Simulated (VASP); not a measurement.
```
Al3Pt2
1.0
    4.20714     0.00000     0.00000
   -2.10357     3.64349     0.00000
    0.00000     0.00000     5.18896
Al Pt
3 2
Direct
  0.00000   0.00000   0.00000
  0.33333   0.66667   0.64683
  0.66667   0.33333   0.35317
  0.33333   0.66667   0.16613
  0.66667   0.33333   0.83387
```

The base run (VASP): PBE GGA, plane waves, VASP's PBE PAW potentials (set 64). Settings: 400 eV cut-off, 8×8×6 Γ-centred mesh, first-order Methfessel-Paxton smearing of 0.10 eV, potentials Al Pt.

The base run took about 80 core-seconds. Costs are core time on shared hosts, one run each; read them as rough ratios.

Pressures at a finite cut-off, here 400 eV, hold a Pulay part, which wasn't tested here.

```tsv
setting	cost over the base run	electronic steps	pressure (GPa)
GGA = RP	within a factor of 2	13	6.28
GGA = 91	within a factor of 2	13	4.53
base run	reference	13	3.75
IVDW = 12	within a factor of 2	13	-1.40
GGA = AM	within a factor of 2	13	-1.00
AGGAC = 0.0, GGA = BO, LUSE_VDW = .TRUE., PARAM1 = 0.1833333333, PARAM2 = 0.22	within a factor of 2	13	3.80
GGA removed, LMIXTAU = .TRUE., METAGGA = R2SCAN	about 6 times	17	0.01
```

Left out are runs that failed, have no time on record or changed the cell.

The structure comes from a computed database's Al3Pt2 entry (P-3m1); how it stands against other phases isn't given here. The cell was not relaxed at this level.
